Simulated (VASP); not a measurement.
These are PBE GGA with D3 dispersion (zero damping), VASP's PBE PAW potentials (set 64) (plane waves; VASP) values and carry that method's errors.

A VASP calculation is set up with these files.

**POSCAR**
```
Mg2Si
4.4419630
  0.0000000000   0.7071068420   0.7071068420
  0.7071068420   0.0000000000   0.7071068420
  0.7071068420   0.7071068420   0.0000000000
Mg Si
2 1
Cart
  0.3535534210   0.3535534210   0.3535534210
  1.0606602631   1.0606602631   1.0606602631
  0.0000000000   0.0000000000   0.0000000000
```

**INCAR**
```
SYSTEM = Mg2Si
PREC = Accurate
ENCUT = 520
EDIFF = 1E-7
NELM = 100
ALGO = Normal
LREAL = .FALSE.
LASPH = .TRUE.
ISMEAR = 0
SIGMA = 0.05
GGA = PE
IVDW = 11
LWAVE = .FALSE.
LCHARG = .FALSE.
LORBIT = 11
ICHARG = 11
```

KPOINTS:
```
k-points along high-symmetry lines
15
Line-mode
Reciprocal
  0.000000   0.000000   0.000000 ! GAMMA
  0.500000   0.000000   0.500000 ! X

  0.500000   0.000000   0.500000 ! X
  0.625000   0.250000   0.625000 ! U

  0.375000   0.375000   0.750000 ! K
  0.000000   0.000000   0.000000 ! GAMMA

  0.000000   0.000000   0.000000 ! GAMMA
  0.500000   0.500000   0.500000 ! L

  0.500000   0.500000   0.500000 ! L
  0.500000   0.250000   0.750000 ! W

  0.500000   0.250000   0.750000 ! W
  0.500000   0.000000   0.500000 ! X
```

POTCAR, in this order: Mg Si (PBE.64 set). Program: vasp_std. Read from the step before: CHGCAR.

Output

### OSZICAR
```
       N       E                     dE             d eps       ncg     rms          rms(c)
DAV:   1     0.594137037983E+01    0.59414E+01   -0.28637E+03  1440   0.725E+02
DAV:   2    -0.736459637876E+01   -0.13306E+02   -0.12954E+02  2024   0.627E+01
DAV:   3    -0.770979647100E+01   -0.34520E+00   -0.29705E+00  1920   0.102E+01
DAV:   4    -0.771311140577E+01   -0.33149E-02   -0.33104E-02  2288   0.872E-01
DAV:   5    -0.771312858889E+01   -0.17183E-04   -0.17183E-04  2040   0.430E-02
DAV:   6    -0.771312870165E+01   -0.11277E-06   -0.11279E-06  2240   0.274E-03
DAV:   7    -0.771312870309E+01   -0.14344E-08   -0.14976E-08  2048   0.254E-04
   1 F= -.83751109E+01 E0= -.83749797E+01  d E =-.262421E-03
```

### OUTCAR
```
 val. band max:        3.8052194295   @ k =   0.0000   0.0000   0.0000

 cond. band min:       3.9697269878   @ k =   0.5000   0.0000   0.5000



 k-point     1 :       0.0000    0.0000    0.0000
  band No.  band energies     occupation
      1      -5.4502      2.00000
      2       3.8052      1.98865
      3       3.8052      1.98865
      4       3.8052      1.98865
      5       5.8777      0.00000
      6       6.4172      0.00000
      7       6.4172      0.00000
      8       6.4172      0.00000

 k-point     2 :       0.0357    0.0000    0.0357
  band No.  band energies     occupation
      1      -5.4343      2.00000
      2       3.6885      2.00000
      3       3.7504      1.99996
      4       3.7504      1.99996
      5       6.0028      0.00000
      6       6.3675      0.00000
      7       6.4942      0.00000
      8       6.4942      0.00000

 k-point     3 :       0.0714    0.0000    0.0714
  band No.  band energies     occupation
      1      -5.3868      2.00000
      2       3.3996      2.00000
      3       3.6038      2.00000
      4       3.6038      2.00000
      5       6.2297      0.00000
      6       6.3067      0.00000
      7       6.7068      0.00000
      8       6.7068      0.00000

 k-point     4 :       0.1071    0.0000    0.1071
  band No.  band energies     occupation
      1      -5.3079      2.00000
      2       3.0291      2.00000
      3       3.4016      2.00000
      4       3.4016      2.00000
      5       6.0301      0.00000
      6       6.6470      0.00000
      7       7.0174      0.00000
      8       7.0174      0.00000

 k-point     5 :       0.1429    0.0000    0.1429
  band No.  band energies     occupation
      1      -5.1986      2.00000
      2       2.6258      2.00000
      3       3.1755      2.00000
      4       3.1755      2.00000
      5       5.7965      0.00000
      6       6.7787      0.00000
      7       7.3921      0.00000
      8       7.3921      0.00000
...
```

The density is held fixed in this step, so its total energy and stress have no physical meaning.

The compound is Mg2Si in the antifluorite structure. It was relaxed first.
